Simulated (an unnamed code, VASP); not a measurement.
# TiS2 (1T-TiS2 bilayer, AB) in two plane-wave programs

One calculation is typed for both programs; each brings its own data sets. How far apart do they land? Of the first pair: The structure shown is the start of the unnamed-code relaxation below; VASP solves that cell, so the two are compared at the walk's first step.

Main program and level: unnamed code; plane waves, with VASP 6.6.1 beside it; PBE with D4.

## (1) Set-up

The cell holds 6 atoms: 4 S and 2 Ti. Cell: a = 3.410 Å, b = 3.410 Å, c = 49.428 Å, α = 90.0°, β = 90.0°, γ = 120.0°. Vacuum lies along c.

## (2) the unnamed code: relaxation, PBE with D4

The unnamed code runs on its default PAW (the set named soft_2) files.

The two programs are compared at the cell with which this relaxation starts, whose forces are those of its first step.

Contents of input.yaml:

```yaml
crystal:
  lattice:
    - [3.41, 0.0, 0.0]
    - [-1.705, 2.9531466269, 0.0]
    - [0.0, 0.0, 49.4277657832]
  atoms:
    - { symbol: S, position: [0.6666666667, 0.3333333333, 0.406654027] }
    - { symbol: Ti, position: [0.0, 0.0, 0.4381533558] }
    - { symbol: S, position: [0.3333333333, 0.6666666667, 0.4696526845] }
    - { symbol: S, position: [0.0, 0.0, 0.5303473155] }
    - { symbol: Ti, position: [0.3333333333, 0.6666666667, 0.5618466442] }
    - { symbol: S, position: [0.6666666667, 0.3333333333, 0.593345973] }
  periodic: [true, true, false]
kpoints:
  mp_grid: { grid: [12, 12, 1] }
hamiltonian:
  xc: pbe
  dispersion: d4
scf:
  occupations: { method: fermi_dirac, width: 0.05 }
  convergence: { dr2_threshold: 1.0e-09 }
relax:
  f_tol: 0.004
  max_steps: 90
  cell: {}
output:
  write_potential: true
  write_density: true
  volumetric_format: npy
```

Launch:

```
> dft run input.yaml --threads 4 --pin off --max-ram 6144MiB --backend cpu --events-out ev --progress --plain --runs-dir out
```

Numbers of over 12 decimals in the logs are rounded to 6 here.

The program printed:

```text
Warning: relax.cell: scf.convergence.dr2_threshold = 1e-9 eV is looser than the 1.62290688971e-10 eV advised for a relaxation that steers and ends on the stress (1e-10 eV for each atom of the cell: 6, times the square of relax.cell.stress_2d_tol = 0.05 N/m over 19.2 Å (the atoms' height at the walk's start and 5 Å past either face), 2.600e-2 GPa, over a crystal's default 0.05). What an SCF threshold leaves in a stress goes as its square root, and in the free energy as the threshold itself, and one threshold admits the most on a small cell: [figures from the program's tests cut] Set scf.convergence.dr2_threshold to 1.62290688971e-10 eV or tighter. [rest of the remark cut]
Engine: dft, x86_64-unknown-linux-gnu
Pseudopotentials: kind: paw
Pseudopotential: S, paw, valence charge 6, recommended cutoff 420 eV (normal), S.paw
Pseudopotential: Ti, paw, valence charge 12, recommended cutoff 420 eV (normal), Ti.paw
Functional definition: PBE
  parameter kappa = 0.804
  parameter beta = 0.066725
  exchange = pbe_x(kappa = kappa, mu = beta*pi^2/3)
  correlation = pbe_c(beta = beta)
Crystal: 6 atoms, lattice volume = 497.749 Å³
Basis set: ecut = 420 eV, 9717 PW (Γ), exchange–correlation on 48×48×720 points (8 copies of the dense FFT grid, shifted against one another)
Bands: 30, of which v1, the nominal top of the filled ones, is band 24 counted from 1 (23 counted from 0)
Symmetry: 12 space group operations
Space group: P-3m1 (ITA 164), of the structure as read, at distance tolerance 7.9e-5 Å
k-points: 19 of 144
Non-local potential: S, projectors of the file, l = 0: 2, l = 1: 2, l = 2: 2
Non-local potential: Ti, projectors of the file, l = 0: 3, l = 1: 2, l = 2: 3, l = 3: 1
PAW form: soft (Blöchl's): semilocal exchange-correlation on the pseudo side does not see the compensation charge
PAW one-centre angular grid: S, 110 points (default); XC on 64 Gauss nodes
PAW one-centre angular grid: Ti, 590 points (default); XC on 64 Gauss nodes
Initial density: superposition of atomic densities (neutral atoms: chi_scale 0, normalization atom), corrected by the library's trained network
Initial wavefunctions: pseudopotential atomic-orbital guess
Functional: x = pbe(κ = 0.804, μ = 0.219515), c = pbe(β = 0.066725)
SCF iter   1: F=—  HF=-8616.421678 eV  |F-HF|=—  |Δ(HF+E_count)|=         —  Δρ=1.07e-3  dr2=1.35e-2  ethr=1.77e-3  ⟨swp⟩=9.1  Hψ=3361  notcnv=0
preconditioner: auto → LDOS  [metal: Δε(μ)=0.054 eV  Ē_g=6.208 eV  σ=0.050 eV  W_gap=0.26  n_scr=28 (ndim 8)  ℏωp=9.4 eV  f_vac=0.737  D(μ)=1.28/eV (n_scr^D=10)  β→1.0]
SCF iter   2: F=—  HF=-8616.426107 eV  |F-HF|=—  |Δ(HF+E_count)|=   4.43e-3  Δρ=1.87e-3  dr2=5.35e-2  ethr=2.82e-5  ⟨swp⟩=3.2  Hψ=1633  notcnv=0
SCF iter   3: F=—  HF=-8616.421349 eV  |F-HF|=—  |Δ(HF+E_count)|=   4.76e-3  Δρ=2.96e-4  dr2=1.30e-3  ethr=2.82e-5  ⟨swp⟩=2.1  Hψ=916  notcnv=0
SCF iter   4: F=—  HF=-8616.421245 eV  |F-HF|=—  |Δ(HF+E_count)|=   1.05e-4  Δρ=8.74e-5  dr2=2.82e-4  ethr=2.71e-6  ⟨swp⟩=3.3  Hψ=1146  notcnv=0
SCF iter   5: F=—  HF=-8616.421218 eV  |F-HF|=—  |Δ(HF+E_count)|=   2.72e-5  Δρ=2.74e-5  dr2=3.91e-6  ethr=5.88e-7  ⟨swp⟩=2.6  Hψ=861  notcnv=0
SCF iter   6: F=—  HF=-8616.421039 eV  |F-HF|=—  |Δ(HF+E_count)|=   1.79e-4  Δρ=7.38e-6  dr2=2.71e-7  ethr=8.14e-9  ⟨swp⟩=3.1  Hψ=1259  notcnv=0
SCF iter   7: F=—  HF=-8616.421039 eV  |F-HF|=—  |Δ(HF+E_count)|=   4.12e-7  Δρ=2.22e-6  dr2=5.00e-8  ethr=5.65e-10  ⟨swp⟩=2.9  Hψ=1110  notcnv=0
SCF iter   8: F=—  HF=-8616.421040 eV  |F-HF|=—  |Δ(HF+E_count)|=   1.65e-7  Δρ=6.88e-7  dr2=2.55e-9  ethr=1.04e-10  ⟨swp⟩=3.0  Hψ=1121  notcnv=0
SCF iter   9: F=-8616.421040 eV  HF=-8616.421040 eV  |F-HF|=1.03e-8  |Δ(HF+E_count)|=   2.27e-8  Δρ=2.00e-7  dr2=8.49e-11  ethr=2.08e-12  ⟨swp⟩=11.1  Hψ=4331  notcnv=0
SCF 1 converged in 9 iterations: F = -8616.421040 eV  dr2 = 8.49e-11
  greatest PAW one-centre occupation: 0.999 electrons in one spin orbital (limit 2), on the Ti atom at site 4 (counted from 0), in its partial waves of l = 0
relax step   1: F+E_penalty+E_count = -8616.42103963 eV  Δ(F+E_penalty+E_count) = +0.000e0 eV  max|allowed force component| = 1.598e0 eV/Å  Δτ_max = 0.0000 Å  P = -7.978 N/m  Ω = 497.749 Å³  fix = [c, alpha, beta]  reactions: c -0.000 N/m  (9 SCF iters, accepted)
[...]
relax step   5: F+E_penalty+E_count = -8616.90828687 eV  Δ(F+E_penalty+E_count) = -5.349e-4 eV  max|allowed force component| = 7.394e-3 eV/Å  Δτ_max = 0.0137 Å  P = -0.016 N/m  Ω = 488.840 Å³  energy of the carried Pulay correction = +1.014e-4 eV  fix = [c, alpha, beta]  reactions: c -0.000 N/m  (11 SCF iters, accepted)
[...]
relax step   6: F+E_penalty+E_count = -8616.90831508 eV  Δ(F+E_penalty+E_count) = -2.821e-5 eV  max|allowed force component| = 5.351e-4 eV/Å  Δτ_max = 0.0046 Å  P = -0.005 N/m  Ω = 488.684 Å³  energy of the carried Pulay correction = +1.032e-4 eV  fix = [c, alpha, beta]  reactions: c -0.000 N/m  (9 SCF iters, accepted)
[...]
relax step   7: F+E_penalty+E_count = -8616.90819942 eV  Δ(F+E_penalty+E_count) = +1.157e-4 eV  max|allowed force component| = 4.966e-4 eV/Å  Δτ_max = 0.0000 Å  P = -0.003 N/m  Ω = 488.684 Å³  fix = [c, alpha, beta]  reactions: c -0.000 N/m  stress off target by 3.10e-3 N/m on what of the cell is left free  SCF on the basis re-selected at this cell (its energy is not comparable with the rows above)  (4 SCF iters)
basis re-selected at this cell: Δ(F+E_penalty+E_count) = +1.157e-4 eV, ΔP = +0.002 N/m vs the last step (what re-selecting the basis moved, of the pressure what is left beyond the Pulay correction that the steps carried, after the strain that the cell walked since its last selection, with what the two solves' SCF thresholds leave and, on support functions, any second-order correction that the steps lacked; it is no m [...]
SCF converged after 4 iterations
Free energy (F): -8616.908199 eV
Harris-Foulkes:  -8616.908199 eV  (|F-HF|=5.75e-10)
Internal energy: -8616.901713 eV  (E = F + TS)
E sigma→0 (E₀):  -8616.904956 eV
Entropy (-TS):   -0.006486 eV (-1.081 meV/atom)
Fermi energy:    -5.812843 eV
--- Per-component energies (eV) ---
  E_band       = -1081.432061
  E_kinetic    = 971.833900
  E_local      = -187021.326367  (includes V_loc(G=0)·N_el)
  E_nonlocal   = 125.473570
  E_hartree    = 92897.884166
  E_xc         = -585.244013
  E_vxc        = -596.020042  (∫ρ·V_xc dr)
  E_paw        = -4493.710578  (= ΣΔE_a)
  E_vpaw       = -357.166465  (= ΣTr[D̂ρ^β])
  E_aug_tail   = 0.000272  (compensation charges beyond the density's cutoff)
  E_ewald      = 89489.754550
  E_disp       = -1.567214  (pairwise vdW)
  E_smearing   = -0.006486  (= −TS)
  E_closure    = -0.000000  (closes the sum)
  Σ components = -8616.908199   (vs F -8616.908199, Δ=0.00e0)
--- Forces (eV/Å), atoms counted from 1 ---
  atom   1  S      0.00000000     0.00000000     0.00049665
  atom   2  Ti    -0.00000000    -0.00000000     0.00023639
  atom   3  S      0.00000000    -0.00000000    -0.00030399
  atom   4  S      0.00000000     0.00000000     0.00030399
  atom   5  Ti    -0.00000000     0.00000000    -0.00023639
  atom   6  S     -0.00000000    -0.00000000    -0.00049665
  max |Σ_I F_I| component: 1.97e-17 eV/Å
--- 2D stress c σ (N/m, compression-positive) ---
       -0.003103       0.000000       0.000000
        0.000000      -0.003103      -0.000000
        0.000000      -0.000000      -0.000000
  P = ½ c Tr σ = -0.0031 N/m
--- Band table (eV; the first three rows and the last of 19) ---
  k-point 0: bands = [... 20 lower, -5.7408, -5.7408, -5.6765, -5.6765, -5.2880, -5.2880, -5.2843, -5.2843, ... 2 higher]
  k-point 1: bands = [... 20 lower, -6.4494, -6.3954, -6.1487, -6.0915, -5.1317, -5.1005, -4.9055, -4.8759, ... 2 higher]
  k-point 2: bands = [... 20 lower, -7.0016, -6.6435, -6.5803, -6.4552, -5.2263, -5.1566, -4.4831, -4.4435, ... 2 higher]
  k-point 18: bands = [... 20 lower, -8.2188, -8.1959, -8.0608, -8.0608, -4.5550, -4.5550, -4.1669, -4.1087, ... 2 higher]
  the weakly bound empty levels are not read free of the cell's end (no_gap_told)
--- Relaxed structure (6 steps of the walk, 6 accepted, 1 SCFs on fresh bases) ---
  F+E_penalty+E_count = -8616.90819942 eV   max|allowed force component| = 4.966e-4 eV/Å   (the final SCF, on the basis selected at the relaxed cell)
  cell:  # Å, volume = 488.6844 Å³
    - [3.378808, 0, 0]
    - [-1.689404, 2.926133, 0]
    - [0, 0, 49.4277657832]
  atoms:
    - { symbol: S, position: [0.666667, 0.333333, 0.411443] }
    - { symbol: Ti, position: [6.7261372026584985e-19, 1.3452274405316997e-18, 0.440325] }
    - { symbol: S, position: [0.333333, 0.666667, 0.469123] }
    - { symbol: S, position: [1.640345461377232e-19, 3.2806909227544523e-19, 0.530877] }
    - { symbol: Ti, position: [0.333333, 0.666667, 0.559675] }
    - { symbol: S, position: [0.666667, 0.333333, 0.588557] }
```

Run time: 33 s. Hardware: 4 threads of Intel Xeon Platinum 8375C at 2.90GHz (Ice Lake), shared host; peak memory 1.1 GiB.

## (3) VASP: single point, PBE with D4, start cell, pair 1

The same cell, functional, mesh and smearing now go to VASP, with its own data sets.

Lines of VASP's logs that name or quote its potential files are left out.

Contents of INCAR:

```
SYSTEM = TiS2
PREC = Accurate
ENCUT = 400
EDIFF = 1E-06
NELM = 120
ISMEAR = -1
SIGMA = 0.05
LREAL = .FALSE.
ALGO = Normal
GGA = PE
IVDW = 13
NBANDS = 30
LASPH = .TRUE.
LORBIT = 11
LWAVE = .FALSE.
LCHARG = .FALSE.
ISIF = 2
LDIPOL = .TRUE.
IDIPOL = 3
DIPOL = 0.5 0.5 0.5
LVHAR = .TRUE.
GGA_COMPAT = .FALSE.
NELMDL = -8
KPAR = 2
```

Contents of POSCAR:

```
TiS2
1.0
    3.4100000000      0.0000000000      0.0000000000
   -1.7050000000      2.9531470000      0.0000000000
    0.0000000000      0.0000000000     49.4277660000
S Ti
4 2
Direct
    0.6666666102      0.3333332205      0.4066540252
    0.3333332205      0.6666664409      0.4696526847
    0.0000000000      0.0000000000      0.5303473153
    0.6666666102      0.3333332205      0.5933459748
    0.0000000000      0.0000000000      0.4381533448
    0.3333332205      0.6666664409      0.5618466349
```

Contents of KPOINTS:

```
Automatic mesh
0
Gamma
12 12 1
0 0 0
```

PAW data sets: S and Ti_sv (PBE family, release 64).

Launch:

```
> mpirun -np 2 vasp_std
```

The program printed:

```text
[banner, memory and clock lines left out]
running    2 mpi-ranks, on    1 nodes
 distrk:  each k-point on    1 cores,    2 groups
 distr:  one band on    1 cores,    1 groups

 POSCAR found type information on POSCAR S Ti
 POSCAR found :  2 types and       6 ions
 LDA part: xc-table for (Slater+PW92), standard interpolation
 POSCAR, INCAR and KPOINTS ok, starting setup
 FFT: planning ... GRIDC
 FFT: planning ... GRID_SOFT
 FFT: planning ... GRID
 WAVECAR not read
 entering main loop
       N       E                     dE             d eps       ncg     rms          rms(c)
DAV:   1     0.399177537831E+03    0.39918E+03   -0.18861E+04  1460   0.103E+03
DAV:   2     0.169323563793E+02   -0.38225E+03   -0.37392E+03  1586   0.301E+02
DAV:   3    -0.418741628742E+02   -0.58807E+02   -0.58309E+02  1668   0.112E+02
DAV:   4    -0.473335277018E+02   -0.54594E+01   -0.54507E+01  1762   0.325E+01
DAV:   5    -0.478029186370E+02   -0.46939E+00   -0.46935E+00  1590   0.628E+00
DAV:   6    -0.478088286056E+02   -0.59100E-02   -0.59098E-02  1666   0.111E+00
DAV:   7    -0.478089914131E+02   -0.16281E-03   -0.16281E-03  1680   0.168E-01
DAV:   8    -0.478089955989E+02   -0.41858E-05   -0.41859E-05  1610   0.270E-02    0.193E+01
DAV:   9    -0.429432564181E+02    0.48657E+01   -0.73208E+01  1534   0.563E+01    0.191E+01
DAV:  10    -0.407701027201E+02    0.21732E+01   -0.52281E+01  1534   0.456E+01    0.888E+00
DAV:  11    -0.394691302667E+02    0.13010E+01   -0.74403E+00  1508   0.183E+01    0.360E+00
DAV:  12    -0.397394028610E+02   -0.27027E+00   -0.13228E+00  1656   0.593E+00    0.470E+00
DAV:  13    -0.394711973790E+02    0.26821E+00   -0.16327E+00  1522   0.821E+00    0.134E+00
DAV:  14    -0.394718644831E+02   -0.66710E-03   -0.10331E-01  1474   0.218E+00    0.567E-01
[...]
DAV:  25    -0.394686232609E+02   -0.13220E-04   -0.70204E-07   628   0.593E-03    0.666E-03
DAV:  26    -0.394686613125E+02   -0.38052E-04   -0.71946E-06  1272   0.161E-02    0.519E-03
DAV:  27    -0.394686684549E+02   -0.71424E-05   -0.67645E-07   686   0.498E-03    0.386E-03
DAV:  28    -0.394686743288E+02   -0.58739E-05   -0.36711E-07   582   0.354E-03    0.290E-03
DAV:  29    -0.394686766000E+02   -0.22712E-05   -0.13323E-07   570   0.221E-03    0.249E-03
DAV:  30    -0.394686811817E+02   -0.45817E-05   -0.29886E-07   622   0.376E-03    0.891E-04
DAV:  31    -0.394686827602E+02   -0.15785E-05   -0.13416E-07   570   0.163E-03    0.384E-04
DAV:  32    -0.394686833938E+02   -0.63366E-06   -0.66405E-08   570   0.132E-03
   1 F= -.40952613E+02 E0= -.40947061E+02  d E =-.111030E-01
```

(Part 1 of 2 ends here.)

[Lines on the potential files, build, host, timing and source positions are cut from VASP's logs without a mark.]

[Logs are printed without paths, hosts, clocks, repeated set-up lines and the standing remarks that a program may print on its own settings, such as how far it seeks lower states.]

[Hosts, paths, dates, database ids (printed as entryN), source tags and the programs' standing remarks are cut or masked in the printed files.]

[VASP runs that did not converge can be left out without a line of their own.]
